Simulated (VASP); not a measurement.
VASP runs on Tc (space group P6_3/mmc) share one base input (PBE GGA, plane waves, VASP's PBE PAW potentials (set 64)) and change the settings named in each case.

POSCAR:
```
Tc
1.0
  2.7431480000   0.0000000000   0.0000000000
 -1.3715740000   2.3756360000   0.0000000000
  0.0000000000   0.0000000000   4.4054480000
Tc
2
Cartesian
 -0.0000013716   1.5837581252   1.1013620000
  1.3715753716   0.7918778748   3.3040860000
```

INCAR:
```
ALGO = Normal
EDIFF = 1E-6
ENCUT = 300
GGA = PE
ISIF = 2
ISMEAR = -1
LASPH = .TRUE.
LCHARG = .FALSE.
LMAXMIX = 4
LREAL = .FALSE.
LWAVE = .FALSE.
NELM = 100
PREC = Accurate
SIGMA = 0.136
SYSTEM = Tc
```

**KPOINTS**
```
Automatic mesh
0
Gamma
11 11 6
0 0 0
```

POTCAR, in this order: Tc_pv (PBE.64 set). Program: vasp_std.

```csv
change,E(σ→0) (eV/atom),pressure (GPa),−TS (eV)
base run,-10.3556,0.12,-0.1284
ISYM = 0,-10.3556,0.12,-0.1284
NBANDS = 29,-10.3556,0.05,-0.1284
"GGA_COMPAT = .FALSE., LNONCOLLINEAR = .TRUE., LSORBIT = .TRUE., MAGMOM = 0.0 0.0 0.0 0.0 0.0 0.0, program vasp_ncl",-10.4546,0.20,-0.1275
SIGMA = 0.1,-10.3555,-0.10,-0.0698
EDIFF = 1E-08,-10.3556,0.12,-0.1284
```
 Energies of different potentials or functionals have different zeros.  At 300 eV the pressure can carry a Pulay error.

Left out are runs that ran out of time, are held back, or changed the cell or the kind of run, fixed moments of cells without a moment, rows past the twelfth, gaps on odd meshes, pressures of charged cells and columns that move by less than the noise.

The structure comes from a computed database's Tc entry; how it stands against other phases isn't given here. The cell was not relaxed at this level, its lattice was scaled by up to 2.5 %.
